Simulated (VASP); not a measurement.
# Ga2SnSe (P1) in VASP: relaxation of cell and atoms with PBE

Aim: the relaxation of cell and atoms of Ga2SnSe with PBE.

Program: VASP 6.6.1. These are calculated values, not measurements. Logs are shortened: lines on timing, memory, paths and dates and some standing lists are left out, and cuts for length are marked.

### Step 1. Starting point

The typed cell holds 8 atoms: a = 7.722 Å, b = 7.602 Å, c = 7.691 Å, α = 133.14°, β = 133.05°, γ = 68.01°.

The cell was built by a generator and needn't be a form met in nature.

### Step 2. Relaxation of cell and atoms, PBE

Contents of INCAR:

```
SYSTEM = Ga2SnSe
  PREC = Normal
  ENCUT = 520
  EDIFF = 1E-5
  ISMEAR = 0
  SIGMA = 0.15
  LREAL = Auto
  LASPH = .True.
  NELM = 80
  ALGO = Fast
  ISIF = 3
  LWAVE = .False.
  LCHARG = .False.
  GGA = PE
  IBRION = 2
  NSW = 110
  EDIFFG = -0.03
  ISYM = 0
  KPAR = 8
```

Contents of KPOINTS:

```
Automatic mesh
0
Gamma
  5 5 5
  0 0 0
```

Contents of POSCAR:

```
Ga2SnSe
1.0
   -3.0466131900      3.0887830800      6.3885486700
    2.9849777500     -3.0007436400      6.3144659600
    3.0960238000      3.0501542600     -6.3449728900
Ga Sn Se
4 2 2
Direct
    0.1267307400      0.1246757500      0.5134008400
    0.6117519100      0.6323359700      0.4943321100
    0.8734747300      0.3812060800      0.9955831000
    0.3655820300      0.8688990000      0.9809456000
    0.0219041900      0.9993413200      0.0164696900
    0.7487038600      0.2571798300      0.5002416900
    0.5014721300      0.4909954400      0.9931292000
    0.2547256000      0.7570611400      0.4969397300
```

Potentials or basis: VASP PAW PBE potentials, release 64 (Ga_d, Sn_d, Se).

Started as:

```
cat potpaw_PBE.64/Ga_d/POTCAR potpaw_PBE.64/Sn_d/POTCAR potpaw_PBE.64/Se/POTCAR > POTCAR
mpirun -np 8 vasp_std > vasp.out
```

OUTCAR:

```text
SYSTEM = Ga2SnSe
   PREC = Normal
   ENCUT = 520
   EDIFF = 1E-5
   ISMEAR = 0
   LREAL = Auto
   LASPH = .True.
   NELM = 80
   ISIF = 3
   GGA = PE
   IBRION = 2
   NSW = 110
   EDIFFG = -0.03
   ISYM = 0

 ion  position               nearest neighbor table
   1  0.127  0.125  0.513-   8 2.53   6 2.66   7 2.67   5 2.75
   2  0.612  0.632  0.494-   8 2.57   6 2.67   7 2.70   5 2.81
   3  0.873  0.381  0.996-   6 2.66   7 2.66   8 2.73   5 2.77
   4  0.366  0.869  0.981-   5 2.60   8 2.68   7 2.71   6 2.77
   5  0.022  0.999  0.016-   4 2.60   1 2.75   3 2.77   2 2.81
   6  0.749  0.257  0.500-   1 2.66   3 2.66   2 2.67   4 2.77
   7  0.501  0.491  0.993-   3 2.66   1 2.67   2 2.70   4 2.71
   8  0.255  0.757  0.497-   1 2.53   2 2.57   4 2.68   3 2.73

IMPORTANT INFORMATION: All symmetrisations will be switched off!
NOSYMM: (Re-)initialisation of all symmetry stuff for point group C_1.

----------------------------------------------------------------------------------------

                                     Primitive cell

  volume of cell :     237.0743

  direct lattice vectors                    reciprocal lattice vectors
    -3.046613190  3.088783080  6.388548670    -0.000929912  0.162351360  0.077591768
     2.984977750 -3.000743640  6.314465960     0.164860970 -0.001891477  0.079534491
     3.096023800  3.050154260 -6.344972890     0.163132012  0.161583968 -0.000328351

  length of vectors
     7.722434004  7.601778405  7.690740235     0.179942522  0.183053141  0.229611716

  position of ions in fractional coordinates (direct lattice)
     0.126730740  0.124675750  0.513400840
     0.611751910  0.632335970  0.494332110
     0.873474730  0.381206080  0.995583100
     0.365582030  0.868899000  0.980945600
     0.021904190  0.999341320  0.016469690
     0.748703860  0.257179830  0.500241690
     0.501472130  0.490995440  0.993129200
     0.254725600  0.757061140  0.496939730

  ion indices of the primitive-cell ions
   primitive index   ion index
                 1           1
                 2           2
                 3           3
                 4           4
                 5           5
                 6           6
                 7           7
                 8           8

----------------------------------------------------------------------------------------

 KPOINTS: Automatic mesh

Automatic generation of k-mesh.
 Grid dimensions read from file:
 generate k-points for:    5    5    5

 Generating k-lattice:

  Cartesian coordinates                     Fractional coordinates (reciprocal lattice)
    -0.000185982  0.032470272  0.015518354     0.200000000  0.000000000  0.000000000
     0.032972194 -0.000378295  0.015906898     0.000000000  0.200000000 -0.000000000
     0.032626402  0.032316794 -0.000065670    -0.000000000  0.000000000  0.200000000

  Length of vectors
     0.035988504  0.036610628  0.045922343

  Shift w.r.t. Gamma in fractional coordinates (k-lattice)
     0.000000000  0.000000000  0.000000000

 Subroutine IBZKPT returns following result:
 ===========================================

 Found     63 irreducible k-points:

 Following reciprocal coordinates:
            Coordinates               Weight
  0.000000  0.000000  0.000000      1.000000
  0.200000  0.000000 -0.000000      2.000000
  0.400000  0.000000 -0.000000      2.000000
 -0.000000  0.200000 -0.000000      2.000000
  0.200000  0.200000  0.000000      2.000000
  0.400000  0.200000  0.000000      2.000000
[... 16 lines left out ...]
 -0.200000  0.200000  0.200000      2.000000
  0.000000  0.400000  0.200000      2.000000
 [... further k-points ...]
   k-points           NKPTS =     63   k-points in BZ     NKDIM =     63   number of bands    NBANDS=     55
   number of dos      NEDOS =    301   number of ions     NIONS =      8
   total plane-waves  NPLWV =  96768
   dimension x,y,z NGX =    48 NGY =   42 NGZ =   48
   dimension x,y,z NGXF=    96 NGYF=   84 NGZF=   96
   ions per type =               4   2   2
   NGX,Y,Z   is equivalent  to a cutoff of  10.33,  9.19, 10.38 a.u.
   NGXF,Y,Z  is equivalent  to a cutoff of  20.67, 18.37, 20.75 a.u.
 SYSTEM =  Ga2SnSe
   PREC   = normal    normal or accurate (medium, high low for compatibility)
   ISTART =      0    job   : 0-new  1-cont  2-samecut
   ICHARG =      2    charge: 1-file 2-atom 10-const
   ISPIN  =      1    spin polarized calculation?
   LNONCOLLINEAR =      F non collinear calculations
   LSORBIT =      F    spin-orbit coupling
   LASPH  =      T    aspherical Exc in radial PAW
   ENCUT  =  520.0 eV  38.22 Ry    6.18 a.u.  14.36 14.13 14.30*2*pi/ulx,y,z
   NELM   =     80;   NELMIN=  2; NELMDL= -5     # of ELM steps
   EDIFF  = 0.1E-04   stopping-criterion for ELM
   LREAL  =      T    real-space projection
   EDIFFG = -.3E-01   stopping-criterion for IOM
   NSW    =    110    number of steps for IOM
   IBRION =      2    ionic relax: 0-MD 1-quasi-New 2-CG
   NFREE  =      1    steps in history (QN), initial steepest desc. (CG)
   ISIF   =      3    stress and relaxation
   ISYM   =      0    0-nonsym 1-usesym 2-fastsym
   POTIM  = 0.5000    time-step for ionic-motion
   TEBEG  =    0.0;   TEEND  =   0.0 temperature during run
   PSTRESS=    0.0 pullay stress
   NELECT =      92.0000    total number of electrons
   NUPDOWN=      -1.0000    fix difference up-down
   EMIN   =  10.00;   EMAX   =-10.00  energy-range for DOS
   EFERMI =   0.00;   METHOD = LEGACY
   ISMEAR =     0;   SIGMA  =   0.15  broadening in eV -4-tet -1-fermi 0-gaus
   EFERMI_NEDOS =   21; number of points for ismear=-14 and -15
   IALGO  =     68    algorithm
   IMIX   =      4    mixing-type and parameters
     AMIX     =   0.40;   BMIX     =  1.00
     AMIX_MAG =   1.60;   BMIX_MAG =  1.00
  volume/ion in A,a.u.               =      29.63       199.98
  Fermi-wavevector in a.u.,A,eV,Ry     =   1.194105  2.256532 19.400374  1.425887
  Thomas-Fermi vector in A             =   2.330103
   LORBIT       =      0    0 simple, 1 ext, 2 COOP (PROOUT), +10 PAW based schemes
   GGA     = PE    functional components
   LHFCALC =     F    Hartree Fock is set to
   AEXX    =    0.0000 exact exchange contribution
   IVDW    =     0    specifies the selected vdW correction
   LEPSILON=     F    determine dielectric tensor
   LRPA    =     F    only Hartree local field effects (RPA)
 conjugate gradient relaxation of ions
 non-spin polarized calculation
 RMM-DIIS sequential band-by-band and
 Gauss-broadening in eV      SIGMA  =   0.15
  energy-cutoff  :      520.00
  volume of cell :      237.07
 maximum number of plane-waves:      6407
   NGX = 29   NGY = 29   NGZ = 29

--------------------------------------- Ionic step        1  -------------------------------------------

 number of electron      92.0000001 magnetization

 Free energy of the ion-electron system (eV)
  ---------------------------------------------------
  ext. energy  EPLUGINS =         0.00000000
  ---------------------------------------------------
  free energy    TOTEN  =       -27.87641999 eV

  energy without entropy =      -27.87243007  energy(sigma->0) =      -27.87442503

------------------------ aborting loop because EDIFF is reached ----------------------------------------

  FORCE on cell =-STRESS in cart. coord.  units (eV):
  Direction    XX          YY          ZZ          XY          YZ          ZX
  --------------------------------------------------------------------------------------
  -------------------------------------------------------------------------------------
  Total       -1.8951274     -1.9591462     -3.2171798     -1.5218285     -0.1526724     -0.5988390
  in kB      -12.8075026    -13.2401496    -21.7420945    -10.2847030     -1.0317786     -4.0470270
  external PRESSURE =     -15.9299156 kB  Pullay stress =       0.0000000 kB
[... 107 lines left out ...]
  FREE ENERGIE OF THE ION-ELECTRON SYSTEM (eV)
  ---------------------------------------------------
  free  energy   TOTEN  =       -28.0745144157 eV

  energy  without entropy=      -28.0714255583  energy(sigma->0) =      -28.07296999

[... ionic steps 4 to 33 ...]

--------------------------------------- Ionic step       34  -------------------------------------------

 number of electron      92.0000016 magnetization

------------------------ aborting loop because EDIFF is reached ----------------------------------------

  FORCE on cell =-STRESS in cart. coord.  units (eV):
  Direction    XX          YY          ZZ          XY          YZ          ZX
  --------------------------------------------------------------------------------------
  -------------------------------------------------------------------------------------
  Total        0.1216476      0.1229939      0.0904073     -0.0001798     -0.0368277     -0.0236039
  in kB        0.8635343      0.8730912      0.6417706     -0.0012760     -0.2614272     -0.1675563
  external PRESSURE =       0.7927987 kB  Pullay stress =       0.0000000 kB
[... 69 lines left out ...]
  energy  without entropy=      -28.1164494682  energy(sigma->0) =      -28.11789370

--------------------------------------- Ionic step       36  -------------------------------------------

 number of electron      92.0000016 magnetization

 Free energy of the ion-electron system (eV)
  ---------------------------------------------------
  ext. energy  EPLUGINS =         0.00000000
  ---------------------------------------------------
  free energy    TOTEN  =       -28.11951034 eV

  energy without entropy =      -28.11662211  energy(sigma->0) =      -28.11806622

 E-fermi :   3.6490     XC(G=0):  -8.9582

 val. band max:        3.6049477167   @ k =   0.0000   0.0000   0.0000
 cond. band min:       4.0905513382   @ k =   0.0000   0.2000   0.4000
 fundamental gap:      0.4856036215
 Fermi energy:         3.6489946802

 k-point     1 :       0.0000    0.0000    0.0000
  band No.  band energies     occupation
      1     -17.2117      2.00000
      2     -17.2112      2.00000
      3     -17.2048      2.00000
      4     -17.2030      2.00000
      5     -17.2008      2.00000
      6     -17.1976      2.00000
[... 1381 lines left out ...]
     54       7.6745      0.00000
     55       8.2385      0.00000

 [... further k-points ...]

------------------------ aborting loop because EDIFF is reached ----------------------------------------

  FORCE on cell =-STRESS in cart. coord.  units (eV):
  Direction    XX          YY          ZZ          XY          YZ          ZX
  --------------------------------------------------------------------------------------
  -------------------------------------------------------------------------------------
  Total        0.0794585      0.0843806      0.0550663      0.0050943     -0.0171884     -0.0105340
  in kB        0.5640287      0.5989676      0.3908831      0.0361612     -0.1220105     -0.0747746
  external PRESSURE =       0.5179598 kB  Pullay stress =       0.0000000 kB
[... 23 lines left out ...]
  FREE ENERGIE OF THE ION-ELECTRON SYSTEM (eV)
  ---------------------------------------------------
  free  energy   TOTEN  =       -28.1195103361 eV

  energy  without entropy=      -28.1166221066  energy(sigma->0) =      -28.11806622

 reached required accuracy - stopping structural energy minimisation
```

Run time: 30 min. Hardware: 8 MPI ranks of Intel Xeon Platinum 8559C (Emerald Rapids), shared host; peak memory 0.72 GiB.

Results:

| Item | Value |
| --- | --- |
| Free energy | -28.1195 eV |
| Relaxed volume | 28.21 Å³/atom |
| Relaxed cell | a = 7.487 Å, b = 7.482 Å, c = 7.483 Å, α = 132.18°, β = 132.17°, γ = 69.95° |
| Space group after relaxing (to 0.05 Å) | C2 (No. 5) |
| Energy gained by relaxing | 30.4 meV/atom |
| Ionic steps | 36 |
| Pressure after relaxing | 0.1 GPa |
| Largest force after relaxing | 0.029 eV/Å |
| Band gap on the k mesh | none (metal or under the smearing width) |

Forces on the atoms (eV/Å):
```
Ga  -0.013  0.010  0.012
Ga  -0.020  0.013 -0.012
Ga   0.007 -0.007  0.019
Ga   0.026  0.003 -0.014
Sn  -0.025 -0.006  0.009
Sn   0.013  0.006 -0.011
Se   0.010 -0.013  0.003
Se   0.002 -0.007 -0.007
```

The path:
| step | energy change (eV) | largest force (eV/Å) | pressure (GPa) | volume (Å³) |
| --- | --- | --- | --- | --- |
| 1 | 0.0000 | 1.0652 | -1.59 | 237.07 |
| 2 | -0.1896 | 0.3352 | -0.22 | 227.08 |
| 3 | -0.1981 | 0.2509 | 0.31 | 224.37 |
| 4 | -0.1982 | 0.2753 | 0.16 | 224.67 |
| 5 | -0.2241 | 0.1549 | 0.23 | 224.78 |
| 6 | -0.2311 | 0.1771 | 0.25 | 224.85 |
| 7 | -0.2375 | 0.0860 | -0.06 | 226.65 |
| 8 | -0.2378 | 0.0793 | -0.11 | 227.14 |
| 9 | -0.2399 | 0.0391 | -0.20 | 226.80 |
| 10 | -0.2403 | 0.0442 | -0.07 | 226.68 |
| 11 | -0.2407 | 0.0751 | -0.41 | 226.42 |
| 12 | -0.2408 | 0.0749 | 0.11 | 226.06 |
| 13 | -0.2408 | 0.0812 | -0.09 | 226.25 |
| 14 | -0.2408 | 0.0693 | 0.06 | 226.15 |
| 15 | -0.2408 | 0.0837 | -0.12 | 226.20 |
| 16 | -0.2408 | 0.0729 | 0.05 | 226.16 |
| 17 | -0.2408 | 0.0794 | 0.00 | 226.18 |
| 18 | -0.2408 | 0.0755 | -0.03 | 226.18 |
| 19 | -0.2408 | 0.0736 | -0.01 | 226.17 |
| 20 | -0.2409 | 0.0630 | -0.02 | 226.17 |
| 21 | -0.2413 | 0.0491 | -0.02 | 226.16 |
| 22 | -0.2417 | 0.0414 | 0.00 | 226.14 |
| 23 | -0.2416 | 0.0910 | -0.04 | 226.11 |
| 24 | -0.2418 | 0.0536 | -0.03 | 226.13 |
| 25 | -0.2418 | 0.0735 | -0.01 | 226.12 |
| 26 | -0.2418 | 0.0556 | -0.02 | 226.13 |
| 27 | -0.2421 | 0.0470 | 0.00 | 226.08 |
| 28 | -0.2423 | 0.0482 | 0.01 | 226.03 |
| 29 | -0.2426 | 0.0551 | -0.01 | 225.94 |
| 30 | -0.2428 | 0.0650 | -0.25 | 225.77 |
| 31 | -0.2428 | 0.0595 | 0.17 | 225.65 |
| 32 | -0.2428 | 0.0630 | 0.00 | 225.72 |
| 33 | -0.2428 | 0.0607 | 0.01 | 225.70 |
| 34 | -0.2428 | 0.0518 | 0.08 | 225.70 |
| 35 | -0.2429 | 0.0382 | 0.07 | 225.70 |
| 36 | -0.2431 | 0.0292 | 0.05 | 225.71 |

Final structure:
```
Ga Sn Se
1.0
    -3.03482    3.03688    6.13379
     3.03147   -3.03143    6.13153
     3.03388    3.03111   -6.13200
Ga Sn Se
4 2 2
Direct
  0.12927 0.12925 0.50742
  0.62136 0.63050 0.49637
  0.87602 0.37769 0.00081
  0.37519 0.86824 0.99027
  0.00425 0.00226 0.00415
  0.74656 0.25194 0.49541
  0.50219 0.50079 0.99962
  0.24951 0.75102 0.49699
```
